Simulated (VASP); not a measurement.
```
CELL_PARAMETERS angstrom
      0.00000     1.77910     1.76868
      1.75949     0.00000     1.76868
      1.75949     1.77910     0.00000
ATOMIC_POSITIONS crystal
  C  0.00000 0.00000 0.00000
  C  0.23658 0.26342 0.26342
```

The base run (VASP): PBE GGA, plane waves, VASP's PBE PAW potentials (set 64). Settings: 520 eV cut-off, 11×11×11 Γ-centred mesh, Gaussian smearing of 0.050 eV, potentials C.

One setting is varied; ΔE counts from the base run. The base run took about 40 core-seconds. Times come from single runs on busy shared machines, so they are rough: good to a factor of about 2.

| setting | cost over the base run | electronic steps | ΔE (meV/atom) |
|---|---|---|---|
| AMIX = 0.6, BMIX = 3.0, IMIX = 4 | within a factor of 2 | 11 | 0.0 |
| AMIX = 0.1, BMIX = 1.0, IMIX = 4 | within a factor of 2 | 12 | 0.0 |
| base run | reference | 11 | 0.0 |
| AMIX = 0.6, BMIX = 0.0001, IMIX = 1 | within a factor of 2 | 12 | 0.0 |
| AMIX = 0.05, BMIX = 3.0, IMIX = 4 | within a factor of 2 | 13 | 0.0 |
| AMIX = 0.1, BMIX = 1.0, IMIX = 1 | … | … | 0.0 |

Question: Complete the blanks.

Answer: 
- AMIX = 0.1, BMIX = 1.0, IMIX = 1, cost over the base run: about 3 times
- AMIX = 0.1, BMIX = 1.0, IMIX = 1, electronic steps: 43

Left out are runs that failed, have no time on record or changed the cell.

The compound is C in the diamond structure. The cell was not relaxed at this level, it is distorted from the ideal structure.
